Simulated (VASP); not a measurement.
These are PBE GGA, VASP's PBE PAW potentials (set 64) (plane waves; VASP) values and carry that method's errors.

Input for VASP

### POSCAR
```
PtAl2
1
    0.0000000000     2.9713969636     2.9713969636
    2.9713969636     0.0000000000     2.9713969636
    2.9713969636     2.9713969636     0.0000000000
Al Pt
2 1
Direct
  0.2500000000   0.2500000000   0.2500000000
  0.7457932245   0.7457932245   0.7542067755
  0.0000000000   0.0000000000   0.0000000000
```

### INCAR
```
SYSTEM = PtAl2
PREC = Accurate
ENCUT = 480
EDIFF = 1E-7
NELM = 100
ALGO = Normal
LREAL = .FALSE.
LASPH = .TRUE.
ISMEAR = 1
SIGMA = 0.1
GGA = PE
LMAXMIX = 6
LWAVE = .FALSE.
LCHARG = .FALSE.
ISIF = 2
```

### KPOINTS
```
Automatic mesh
0
Gamma
8 8 8
0 0 0
```

POTCAR, in this order: Al Pt (PBE.64 set). Program: vasp_std.

**Question.** What will the output report for the number of irreducible k-points (NKPTS), number of bands (NBANDS), largest plane-wave count, number of space-group operations, FFT grid (NGX, NGY, NGZ)?

**Answer.** 
The number of irreducible k-points (NKPTS) is 95 and the number of bands (NBANDS) is 12. The largest plane-wave count comes out as 1283, the number of space-group operations is 4 and the FFT grid (NGX, NGY, NGZ) comes out as 30 × 30 × 30.

The compound is PtAl2 in the fluorite structure. This cell was strained or had an atom moved on purpose.
